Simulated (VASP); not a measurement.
A 63-atom supercell of GaAs (zinc blende) holds Se on the As site with a neighbouring Ga vacancy in charge state -2. It is relaxed twice, with the total moment held at 0 and at 2 μB. The numbers are results of PBE GGA, VASP's PBE PAW potentials (set 64) (plane waves; VASP 6.6.1), not measurements. Run with PREC = Normal, LREAL = Auto, ISYM = 0, NELECT = 256.0, EDIFF = 1E-5, 400 eV cut-off, 1×1×1 Γ-centred mesh, Gaussian smearing of 0.050 eV, potentials Ga As Se.

The cell is charged, with a uniform compensating background. The supercell is sampled at Γ alone, which is coarse: total energies, pressure and levels can be off, energies of defects by several tenths of an eV.

Task: Which spin state lies lower, and by how much?

Result: The state with 0 μB lies lower, by 0.03 eV. That is within the error of the method, and doesn't show two nearly degenerate spin states of the real defect. In charge state -2 the defect has a closed shell, and 2 μB forces an electron up into the conduction band. This costs so little because PBE gives GaAs far too small a gap: here only 0.07 eV lie between the highest filled and the lowest empty level at 0 μB, hardly more than the smearing.

The cell is a supercell with a defect, built from GaAs (zinc blende).
